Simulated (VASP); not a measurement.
A convergence study with VASP on GaN (zinc blende): a few settings are varied, all else stays as given below, so the limit is that of these other settings.

```
CELL_PARAMETERS angstrom
      0.00000     2.26000     2.26000
      2.26000     0.00000     2.26000
      2.26000     2.26000     0.00000
ATOMIC_POSITIONS crystal
  Ga 0.00000 0.00000 0.00000
  N  0.25000 0.25000 0.25000
```

Calculation: HSE06 screened hybrid, VASP's PBE PAW potentials (set 64) (plane waves; VASP). The last row used: 520 eV cut-off, 4×4×4 Γ-centred mesh, Gaussian smearing of 0.050 eV, potentials Ga_d N.

Gaps are read on the run's mesh, which can miss a band edge.

```tsv
setting	E (eV/atom)	pressure (GPa)	gap on the mesh (eV)	electronic steps
ENCUT = 300, PRECFOCK = Fast	(withheld)	(withheld)	2.868	19
ENCUT = 400, PRECFOCK = Fast	-7.3562	-6.61	2.955	18
ENCUT = 300, PRECFOCK = Normal	(withheld)	-20.62	2.868	19
ENCUT = 400, PRECFOCK = Normal	-7.3564	-6.60	2.955	18
ENCUT = 520, PRECFOCK = Normal	-7.3599	-2.95	2.969	18
ENCUT = 300, PRECFOCK = Accurate	-7.3660	-20.62	2.868	19
ENCUT = 400, PRECFOCK = Accurate	-7.3564	-6.60	2.955	18
ENCUT = 520, PRECFOCK = Accurate	-7.3599	-2.95	2.969	18
```

Question: Complete the blanks.

Answer: 
- ENCUT = 300, PRECFOCK = Fast, E (eV/atom): -7.3657
- ENCUT = 300, PRECFOCK = Fast, pressure (GPa): -20.64
- ENCUT = 300, PRECFOCK = Normal, E (eV/atom): -7.3659

Left out are rungs that failed or repeat a setting and relaxations that didn't move; long series are thinned to 24 rows.

The compound is GaN in the zinc blende structure, a metastable form; wurtzite is the usual one. The cell was not relaxed at this level.
